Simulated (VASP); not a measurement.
VASP runs on CsGeBr3 (space group P1) share one base input (PBEsol GGA, plane waves, VASP's PBE PAW potentials (set 64)) and change the settings named in each case.

File POSCAR:
```
CsGeBr3
5.533330
  1.0000000000   0.0000000000   0.0000000000
  0.0000000000   1.0000000000   0.0000000000
  0.0000000000   0.0000000000   1.0000000000
Cs Ge Br
1 1 3
Cartesian
  0.0017700000   0.0033470000  -0.0011340000
  0.5037570000   0.4800960000   0.5108660000
  0.5130590000   0.5214850000  -0.0020520000
  0.0045020000   0.5103110000   0.4919650000
  0.4769130000  -0.0152380000   0.5003550000
```

### INCAR
```
PREC=Accurate
SIGMA=0.01
LREAL=.FALSE.
LASPH=.TRUE.
GGA=PS   ! PBEsol
ALGO=Normal
LCHARG=.FALSE.
ISMEAR=-1   ! Fermi-Dirac
EDIFF=1E-6   ! SCF stop (eV)
NELM=100   ! most electronic steps
SYSTEM=CsGeBr3
LMAXMIX=4   ! l cut-off of mixed one-centre charges
LWAVE=.FALSE.
ENCUT=300   ! plane-wave cut-off (eV)
ISIF=2   ! forces and stress, cell fixed
```

**KPOINTS**
```
kpoints
0
G
  3 3 3
```

POTCAR, in this order: Cs_sv Ge_d Br (PBE.64 set). Program: vasp_std.

| change | E(σ→0) (eV/atom) | pressure (GPa) | largest force (eV/Å) |
|---|---|---|---|
| base run | -3.4309 | -1.40 | 0.296 |
| GGA removed, POTCAR Cs_sv Ge_d Br (LDA.64 set) | -3.6568 | (withheld) | (withheld) |
| GGA_COMPAT = .FALSE., LNONCOLLINEAR = .TRUE., LSORBIT = .TRUE., MAGMOM = 0.0 0.0 0.0 0.0 0.0 0.0 0.0 0.0 0.0 0.0 0.0 0.0 0.0 0.0 0.0, program vasp_ncl | -3.4815 | -1.39 | 0.296 |
| KPOINTS 5×5×5 Γ-centred mesh | -3.4000 | (withheld) | (withheld) |

**Question.** Fill in the missing entries.

**Answer.** 
- KPOINTS 5×5×5 Γ-centred mesh, pressure (GPa): -1.07
- KPOINTS 5×5×5 Γ-centred mesh, largest force (eV/Å): 0.256
- GGA removed, POTCAR Cs_sv Ge_d Br (LDA.64 set), pressure (GPa): -2.68
- GGA removed, POTCAR Cs_sv Ge_d Br (LDA.64 set), largest force (eV/Å): 0.286

Energies of different potentials or functionals have different zeros.  Unless said otherwise, spin-orbit coupling is left out, though it shifts the bands of the heavy elements here. At 300 eV the pressure can carry a Pulay error.

Left out are runs that ran out of time, are held back, or changed the cell or the kind of run, fixed moments of cells without a moment, rows past the twelfth, gaps on odd meshes, pressures of charged cells and columns that move by less than the noise.

The structure comes from a computed database's CsGeBr3 entry; how it stands against other phases isn't given here. The cell was not relaxed at this level, its atoms were moved at random.
